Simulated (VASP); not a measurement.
AlB3P4:

```
Al B P
1.0
    -2.29104    2.29104    4.90240
     2.29104   -2.29104    4.90240
     2.29104    2.29104   -4.90240
Al B P
1 3 4
Direct
  0.00000 0.00000 0.00000
  0.75000 0.25000 0.50000
  0.25000 0.75000 0.50000
  0.50000 0.50000 0.00000
  0.00000 0.50000 0.50000
  0.21241 0.21241 0.00000
  0.50000 0.00000 0.50000
  0.78759 0.78759 0.00000
```

The cell was built by a generator and needn't be a form met in nature.

```yaml
Program: VASP 6.6.1
Task: relaxation of cell and atoms
Functional: PBE
Potentials_or_basis: VASP PAW PBE potentials, release 64 (Al, B, P)
Cutoff: 520 eV
k_mesh: 4 × 4 × 4
Occupations: gaussian, width 0.15 eV
Spin: no spin polarisation
```

At the start: pressure 3.7 GPa; volume 12.87 Å³/atom.

How do energy, volume and symmetry change on relaxing?

Over 24 steps the energy falls by 415.7 meV/atom and the volume is 12.04 Å³/atom (-6.4 %); space group I4/mmm (No. 139, to 0.05 Å).

The path:
| step | energy change (eV) | largest force (eV/Å) | pressure (GPa) | volume (Å³) |
| --- | --- | --- | --- | --- |
| 1 | 0.0000 | 5.6867 | 3.71 | 102.93 |
| 2 | -1.9307 | 0.7269 | -4.14 | 106.99 |
| 3 | -1.9331 | 0.6721 | -4.10 | 107.11 |
| 4 | -2.1075 | 0.7852 | 0.19 | 102.05 |
| 5 | -2.1684 | 0.9576 | 5.88 | 96.97 |
| 6 | -2.2408 | 1.0521 | 6.40 | 96.19 |
| 7 | -2.4420 | 1.1715 | 7.74 | 93.84 |
| 8 | -2.7793 | 1.0814 | 12.17 | 89.04 |
| 9 | 0.0889 | 7.9718 | 50.27 | 79.03 |
| 10 | -2.7074 | 1.3274 | 12.86 | 88.60 |
| 11 | -2.4964 | 0.5842 | 23.86 | 83.87 |
| 12 | -2.7173 | 1.1901 | 14.68 | 87.51 |
| 13 | -2.9919 | 0.5488 | 11.14 | 89.08 |
| 14 | -3.1398 | 1.4233 | 7.57 | 92.22 |
| 15 | -3.1758 | 0.7011 | 8.17 | 91.23 |
| 16 | -3.2682 | 0.2758 | 4.44 | 93.21 |
| 17 | -3.2998 | 0.1578 | 0.15 | 95.79 |
| 18 | -3.3007 | 0.0977 | 0.66 | 95.44 |
| 19 | -3.3105 | 0.0534 | 0.40 | 95.69 |
| 20 | -3.3243 | 0.0853 | -0.34 | 96.43 |
| 21 | -3.3244 | 0.0967 | -0.33 | 96.49 |
| 22 | -3.3240 | 0.1174 | -0.49 | 96.61 |
| 23 | -3.3244 | 0.1014 | -0.42 | 96.53 |
| 24 | -3.3253 | 0.0785 | -0.15 | 96.31 |

Final structure:
```
Al B P
1.0
    -2.34348    2.34348    4.38423
     2.34348   -2.34348    4.38423
     2.34348    2.34348   -4.38423
Al B P
1 3 4
Direct
  0.00000 0.00000 0.00000
  0.75000 0.25000 0.50000
  0.25000 0.75000 0.50000
  0.50000 0.50000 0.00000
  0.00000 0.50000 0.50000
  0.28085 0.28085 0.00000
  0.50000 0.00000 0.50000
  0.71915 0.71915 0.00000
```

Caveat: the k mesh is coarse (spacing up to 0.48 Å⁻¹), so the values aren't converged; the relaxation stopped at a loose force limit of 0.08 eV/Å, so its end isn't a converged minimum.

The PBE cell relaxation behind this (8 atoms in its input) took 2.7 min of wall time on 4 MPI ranks of Intel Xeon Platinum 8488C (Sapphire Rapids). Command: `mpirun -np 4 vasp_std > vasp.out`. The host was shared with other jobs.
